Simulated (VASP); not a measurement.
# Al32SiP31 (a cell with a defect) in VASP: a series of runs, part 3 of 3

VASP 6.6.1. Earlier steps stand in the parts before.

### Step 5. Single point, PBEsol

The input, INCAR:

```
PREC     = Accurate       # precision mode
ENCUT    = 400            # plane-wave cutoff, eV
EDIFF    = 1E-6           # SCF threshold, eV
ISMEAR   = -1             # smearing method
SIGMA    = 0.05           # smearing width, eV
LREAL    = Auto         
LASPH    = True           # aspherical terms in the spheres
NELM     = 120            # most SCF steps
ALGO     = Normal         # electronic algorithm
ISIF     = 2              # what is computed and relaxed
LWAVE    = False          # write WAVECAR
LCHARG   = False          # write CHGCAR
GGA      = PS             # functional
NBANDS   = 166            # bands
NELECT   = 256.0        
ISYM     = 0            
GGA_COMPAT= False
```

The input, KPOINTS:

```
Automatic mesh
0
Gamma
  1 1 1
  0.25 0.25 0.25
```

The input, POSCAR:

```
Al32SiP31
1.0
   10.9400000000      0.0000000000      0.0000000000
    0.0000000000     10.9400000000      0.0000000000
    0.0000000000      0.0000000000     10.9400000000
Al P Si
32 31 1
Direct
    0.0000000000      0.0000000000      0.0000000000
    0.0000000000      0.0000000000      0.5000000000
    0.0000000000      0.5000000000      0.0000000000
    0.0000000000      0.5000000000      0.5000000000
    0.5000000000      0.0000000000      0.0000000000
    0.5000000000      0.0000000000      0.5000000000
    0.5000000000      0.5000000000      0.0000000000
    0.5000000000      0.5000000000      0.5000000000
    0.2500000000      0.2500000000      0.0000000000
    0.2500000000      0.2500000000      0.5000000000
    0.2500000000      0.7500000000      0.0000000000
    0.2500000000      0.7500000000      0.5000000000
    0.7500000000      0.2500000000      0.0000000000
    0.7500000000      0.2500000000      0.5000000000
    0.7500000000      0.7500000000      0.0000000000
    0.7500000000      0.7500000000      0.5000000000
    0.2500000000      0.0000000000      0.2500000000
    0.2500000000      0.0000000000      0.7500000000
    0.2500000000      0.5000000000      0.2500000000
    0.2500000000      0.5000000000      0.7500000000
    0.7500000000      0.0000000000      0.2500000000
    0.7500000000      0.0000000000      0.7500000000
    0.7500000000      0.5000000000      0.2500000000
    0.7500000000      0.5000000000      0.7500000000
    0.0000000000      0.2500000000      0.2500000000
    0.0000000000      0.2500000000      0.7500000000
    0.0000000000      0.7500000000      0.2500000000
    0.0000000000      0.7500000000      0.7500000000
    0.5000000000      0.2500000000      0.2500000000
    0.5000000000      0.2500000000      0.7500000000
    0.5000000000      0.7500000000      0.2500000000
    0.5000000000      0.7500000000      0.7500000000
    0.1250000000      0.1250000000      0.1250000000
    0.1250000000      0.1250000000      0.6250000000
    0.1250000000      0.6250000000      0.1250000000
    0.1250000000      0.6250000000      0.6250000000
    0.6250000000      0.1250000000      0.1250000000
    0.6250000000      0.1250000000      0.6250000000
    0.6250000000      0.6250000000      0.1250000000
    0.3750000000      0.3750000000      0.1250000000
    0.3750000000      0.3750000000      0.6250000000
    0.3750000000      0.8750000000      0.1250000000
    0.3750000000      0.8750000000      0.6250000000
    0.8750000000      0.3750000000      0.1250000000
    0.8750000000      0.3750000000      0.6250000000
    0.8750000000      0.8750000000      0.1250000000
    0.8750000000      0.8750000000      0.6250000000
    0.3750000000      0.1250000000      0.3750000000
    0.3750000000      0.1250000000      0.8750000000
    0.3750000000      0.6250000000      0.3750000000
    0.3750000000      0.6250000000      0.8750000000
    0.8750000000      0.1250000000      0.3750000000
    0.8750000000      0.1250000000      0.8750000000
    0.8750000000      0.6250000000      0.3750000000
    0.8750000000      0.6250000000      0.8750000000
    0.1250000000      0.3750000000      0.3750000000
    0.1250000000      0.3750000000      0.8750000000
    0.1250000000      0.8750000000      0.3750000000
    0.1250000000      0.8750000000      0.8750000000
    0.6250000000      0.3750000000      0.3750000000
    0.6250000000      0.3750000000      0.8750000000
    0.6250000000      0.8750000000      0.3750000000
    0.6250000000      0.8750000000      0.8750000000
    0.6250000000      0.6250000000      0.6250000000
```

Potentials or basis: VASP PAW PBE potentials, release 64 (Al, P, Si).

Run with:

```console
> cat potpaw_PBE.64/Al/POTCAR potpaw_PBE.64/P/POTCAR potpaw_PBE.64/Si/POTCAR > POTCAR
> mpirun -np 1 vasp_std > vasp.out
```

OUTCAR:

```text
PREC = Accurate
   ENCUT = 400
   EDIFF = 1E-6
   ISMEAR = -1
   LREAL = Auto
   LASPH = True
   NELM = 120
   ISIF = 2
   GGA = PS
   NELECT = 256.0
   ISYM = 0

 ion  position               nearest neighbor table
   1  0.000  0.000  0.000-  33 2.37  46 2.37  53 2.37  59 2.37
   2  0.000  0.000  0.500-  34 2.37  47 2.37  52 2.37  58 2.37
   3  0.000  0.500  0.000-  35 2.37  44 2.37  55 2.37  57 2.37
   4  0.000  0.500  0.500-  36 2.37  45 2.37  54 2.37  56 2.37
   5  0.500  0.000  0.000-  37 2.37  42 2.37  49 2.37  63 2.37
   6  0.500  0.000  0.500-  38 2.37  43 2.37  48 2.37  62 2.37
[... 56 lines left out ...]
  63  0.625  0.875  0.875-   5 2.37  15 2.37  22 2.37  32 2.37
  64  0.625  0.625  0.625-   8 2.37  16 2.37  24 2.37  32 2.37

IMPORTANT INFORMATION: All symmetrisations will be switched off!
NOSYMM: (Re-)initialisation of all symmetry stuff for point group C_1.

----------------------------------------------------------------------------------------

                                     Primitive cell

  volume of cell :    1309.3386

  direct lattice vectors                    reciprocal lattice vectors
    10.940000000  0.000000000  0.000000000     0.091407678  0.000000000  0.000000000
     0.000000000 10.940000000  0.000000000     0.000000000  0.091407678  0.000000000
     0.000000000  0.000000000 10.940000000     0.000000000  0.000000000  0.091407678

  length of vectors
    10.940000000 10.940000000 10.940000000     0.091407678  0.091407678  0.091407678

  position of ions in fractional coordinates (direct lattice)
     0.000000000  0.000000000  0.000000000
     0.000000000  0.000000000  0.500000000
     0.000000000  0.500000000  0.000000000
     0.000000000  0.500000000  0.500000000
     0.500000000  0.000000000  0.000000000
     0.500000000  0.000000000  0.500000000
[... 56 lines left out ...]
     0.625000000  0.875000000  0.875000000
     0.625000000  0.625000000  0.625000000

  ion indices of the primitive-cell ions
   primitive index   ion index
                 1           1
                 2           2
                 3           3
                 4           4
                 5           5
                 6           6
[... 56 lines left out ...]
                63          63
                64          64

----------------------------------------------------------------------------------------

 KPOINTS: Automatic mesh

Automatic generation of k-mesh.
 Grid dimensions read from file:
 generate k-points for:    1    1    1

 Generating k-lattice:

  Cartesian coordinates                     Fractional coordinates (reciprocal lattice)
     0.091407678  0.000000000  0.000000000     1.000000000  0.000000000  0.000000000
     0.000000000  0.091407678  0.000000000     0.000000000  1.000000000  0.000000000
     0.000000000  0.000000000  0.091407678     0.000000000  0.000000000  1.000000000

  Length of vectors
     0.091407678  0.091407678  0.091407678

  Shift w.r.t. Gamma in fractional coordinates (k-lattice)
     0.250000000  0.250000000  0.250000000

 Subroutine IBZKPT returns following result:
 ===========================================

 Found      4 irreducible k-points:

 Following reciprocal coordinates:
            Coordinates               Weight
  0.250000  0.250000  0.250000      2.000000
 -0.250000  0.250000  0.250000      2.000000
 -0.250000 -0.250000  0.250000      2.000000
  0.250000 -0.250000  0.250000      2.000000
   k-points           NKPTS =      4   k-points in BZ     NKDIM =      4   number of bands    NBANDS=    166
   number of dos      NEDOS =    301   number of ions     NIONS =     64
   total plane-waves  NPLWV = 373248
   dimension x,y,z NGX =    72 NGY =   72 NGZ =   72
   dimension x,y,z NGXF=   144 NGYF=  144 NGZF=  144
   ions per type =              32  31   1
   NGX,Y,Z   is equivalent  to a cutoff of  10.94, 10.94, 10.94 a.u.
   NGXF,Y,Z  is equivalent  to a cutoff of  21.88, 21.88, 21.88 a.u.
 SYSTEM =  unknown system
   PREC   = accura    normal or accurate (medium, high low for compatibility)
   ISTART =      0    job   : 0-new  1-cont  2-samecut
   ICHARG =      2    charge: 1-file 2-atom 10-const
   ISPIN  =      1    spin polarized calculation?
   LNONCOLLINEAR =      F non collinear calculations
   LSORBIT =      F    spin-orbit coupling
   LASPH  =      T    aspherical Exc in radial PAW
   ENCUT  =  400.0 eV  29.40 Ry    5.42 a.u.  17.84 17.84 17.84*2*pi/ulx,y,z
   NELM   =    120;   NELMIN=  2; NELMDL= -5     # of ELM steps
   EDIFF  = 0.1E-05   stopping-criterion for ELM
   LREAL  =      T    real-space projection
   EDIFFG = 0.1E-04   stopping-criterion for IOM
   NSW    =      0    number of steps for IOM
   IBRION =     -1    ionic relax: 0-MD 1-quasi-New 2-CG
   NFREE  =      0    steps in history (QN), initial steepest desc. (CG)
   ISIF   =      2    stress and relaxation
   ISYM   =      0    0-nonsym 1-usesym 2-fastsym
   POTIM  = 0.5000    time-step for ionic-motion
   TEBEG  =    0.0;   TEEND  =   0.0 temperature during run
   PSTRESS=    0.0 pullay stress
   NELECT =     256.0000    total number of electrons
   NUPDOWN=      -1.0000    fix difference up-down
   EMIN   =  10.00;   EMAX   =-10.00  energy-range for DOS
   EFERMI =   0.00;   METHOD = LEGACY
   ISMEAR =    -1;   SIGMA  =   0.05  broadening in eV -4-tet -1-fermi 0-gaus
   EFERMI_NEDOS =   21; number of points for ismear=-14 and -15
   IALGO  =     38    algorithm
   IMIX   =      4    mixing-type and parameters
     AMIX     =   0.40;   BMIX     =  1.00
     AMIX_MAG =   1.60;   BMIX_MAG =  1.00
  volume/ion in A,a.u.               =      20.46       138.06
  Fermi-wavevector in a.u.,A,eV,Ry     =   0.950176  1.795573 12.283814  0.902835
  Thomas-Fermi vector in A             =   2.078528
   LORBIT       =      0    0 simple, 1 ext, 2 COOP (PROOUT), +10 PAW based schemes
   GGA     = PS    functional components
   LHFCALC =     F    Hartree Fock is set to
   AEXX    =    0.0000 exact exchange contribution
   IVDW    =     0    specifies the selected vdW correction
   LEPSILON=     F    determine dielectric tensor
   LRPA    =     F    only Hartree local field effects (RPA)
 non-spin polarized calculation
  energy-cutoff  :      400.00
  volume of cell :     1309.34
 maximum number of plane-waves:     23790
   NGX = 35   NGY = 35   NGZ = 35

 number of electron     256.0000124 magnetization

 Free energy of the ion-electron system (eV)
  ---------------------------------------------------
  ext. energy  EPLUGINS =         0.00000000
  ---------------------------------------------------
  free energy    TOTEN  =      -344.29941721 eV

  energy without entropy =     -344.29941659  energy(sigma->0) =     -344.29941690

 E-fermi :   5.5694     XC(G=0):  -9.3591

 val. band max:        4.7579954093   @ k =   0.2500   0.2500   0.2500
 cond. band min:       6.3987976351   @ k =   0.2500  -0.2500   0.2500
 fundamental gap:      1.6408022258
 Fermi energy:         5.5694196467

 k-point     1 :       0.2500    0.2500    0.2500
  band No.  band energies     occupation
      1      -6.8593      2.00000
      2      -6.4315      2.00000
      3      -6.4315      2.00000
      4      -6.3819      2.00000
      5      -6.0397      2.00000
      6      -6.0397      2.00000
[... 132 lines left out ...]
    139       7.6492      0.00000
    140       7.6492      0.00000

 k-point     2 :      -0.2500    0.2500    0.2500
  band No.  band energies     occupation
      1      -6.8593      2.00000
      2      -6.4315      2.00000
      3      -6.4315      2.00000
      4      -6.3819      2.00000
      5      -6.0397      2.00000
      6      -6.0397      2.00000
[... 132 lines left out ...]
    139       7.6492      0.00000
    140       7.6492      0.00000

 k-point     3 :      -0.2500   -0.2500    0.2500
  band No.  band energies     occupation
      1      -6.8593      2.00000
      2      -6.4315      2.00000
      3      -6.4315      2.00000
      4      -6.3819      2.00000
      5      -6.0397      2.00000
      6      -6.0397      2.00000
[... 132 lines left out ...]
    139       7.6492      0.00000
    140       7.6492      0.00000

 k-point     4 :       0.2500   -0.2500    0.2500
  band No.  band energies     occupation
      1      -6.8593      2.00000
      2      -6.4315      2.00000
      3      -6.4315      2.00000
      4      -6.3819      2.00000
      5      -6.0397      2.00000
      6      -6.0397      2.00000
[... 132 lines left out ...]
    139       7.6492      0.00000
    140       7.6492      0.00000
 [bands above 140 left out]

------------------------ aborting loop because EDIFF is reached ----------------------------------------

  FORCE on cell =-STRESS in cart. coord.  units (eV):
  Direction    XX          YY          ZZ          XY          YZ          ZX
  --------------------------------------------------------------------------------------
  -------------------------------------------------------------------------------------
  Total       12.5797578     12.5797460     12.5797621     -0.0000106     -0.0000036      0.0000054
  in kB       15.3932703     15.3932559     15.3932755     -0.0000129     -0.0000044      0.0000067
  external PRESSURE =      15.3932672 kB  Pullay stress =       0.0000000 kB

 VOLUME and BASIS-vectors are now :
 -----------------------------------------------------------------------------
  energy-cutoff  :      400.00
  volume of cell :     1309.34
      direct lattice vectors                 reciprocal lattice vectors
    10.940000000  0.000000000  0.000000000     0.091407678  0.000000000  0.000000000
     0.000000000 10.940000000  0.000000000     0.000000000  0.091407678  0.000000000
     0.000000000  0.000000000 10.940000000     0.000000000  0.000000000  0.091407678

 POSITION                                       TOTAL-FORCE (eV/Angst)
 -----------------------------------------------------------------------------------
      0.00000      0.00000      0.00000        -0.029594     -0.029593     -0.029594
      0.00000      0.00000      5.47000        -0.026184     -0.026185      0.152010
      0.00000      5.47000      0.00000        -0.026185      0.152010     -0.026185
      0.00000      5.47000      5.47000        -0.105037      0.008543      0.008543
      5.47000      0.00000      0.00000         0.152011     -0.026185     -0.026185
      5.47000      0.00000      5.47000         0.008543     -0.105038      0.008543
[... 56 lines left out ...]
      6.83750      9.57250      9.57250        -0.074904      0.192784      0.192784
      6.83750      6.83750      6.83750        -0.000002     -0.000000      0.000002
 -----------------------------------------------------------------------------------
    total drift:                               -0.000005      0.000002      0.000003

  FREE ENERGIE OF THE ION-ELECTRON SYSTEM (eV)
  ---------------------------------------------------
  free  energy   TOTEN  =      -344.2994172097 eV

  energy  without entropy=     -344.2994165850  energy(sigma->0) =     -344.29941690
```

It took 19 min on 1 thread of Intel Xeon Platinum 8259CL at 2.50GHz (Skylake/Cascade Lake), shared host; peak memory 0.94 GiB.

Results:

```yaml
Free_energy: -344.2994 eV
Largest_force: 0.283 eV/Å
```

Forces in eV/Å, atoms in the order of the input:
```
Al  -0.030 -0.030 -0.030
Al  -0.026 -0.026  0.152
Al  -0.026  0.152 -0.026
Al  -0.105  0.009  0.009
Al   0.152 -0.026 -0.026
Al   0.009 -0.105  0.009
Al   0.009  0.009 -0.105
Al   0.044  0.044  0.044
Al   0.030  0.030 -0.030
Al   0.026  0.026  0.152
Al   0.026 -0.152 -0.026
Al   0.105 -0.009  0.009
Al  -0.152  0.026 -0.026
Al  -0.009  0.105  0.009
Al  -0.009 -0.009 -0.105
Al  -0.044 -0.044  0.044
Al   0.030 -0.030  0.030
Al   0.026 -0.026 -0.152
Al   0.026  0.152  0.026
Al   0.105  0.009 -0.009
Al  -0.152 -0.026  0.026
Al  -0.009 -0.105 -0.009
Al  -0.009  0.009  0.105
Al  -0.044  0.044 -0.044
Al  -0.030  0.030  0.030
Al  -0.026  0.026 -0.152
Al  -0.026 -0.152  0.026
Al  -0.105 -0.009 -0.009
Al   0.152  0.026  0.026
Al   0.009  0.105 -0.009
Al   0.009 -0.009  0.105
Al   0.044 -0.044 -0.044
P    0.000  0.000  0.000
P    0.000  0.000  0.000
P    0.000  0.000  0.000
P    0.000  0.000  0.000
P    0.000  0.000  0.000
P    0.000  0.000  0.000
P    0.000  0.000  0.000
P   -0.025 -0.025  0.009
P   -0.193 -0.193 -0.075
P   -0.025  0.025 -0.009
P   -0.193  0.193  0.075
P    0.025 -0.025 -0.009
P    0.193 -0.193  0.075
P    0.025  0.025  0.009
P    0.193  0.193 -0.075
P   -0.025  0.009 -0.025
P   -0.025 -0.009  0.025
P   -0.193 -0.075 -0.193
P   -0.193  0.075  0.193
P    0.025 -0.009 -0.025
P    0.025  0.009  0.025
P    0.193  0.075 -0.193
P    0.193 -0.075  0.193
P    0.009 -0.025 -0.025
P   -0.009 -0.025  0.025
P   -0.009  0.025 -0.025
P    0.009  0.025  0.025
P   -0.075 -0.193 -0.193
P    0.075 -0.193  0.193
P    0.075  0.193 -0.193
P   -0.075  0.193  0.193
Si   0.000  0.000  0.000
```

Caveat: the cell carries a net charge on a neutralising background, which shifts energy and pressure; the cell is charged against a uniform background, so pressure and absolute levels hang on convention; the PAW data sets were made with another functional, which shifts forces and pressure a little.
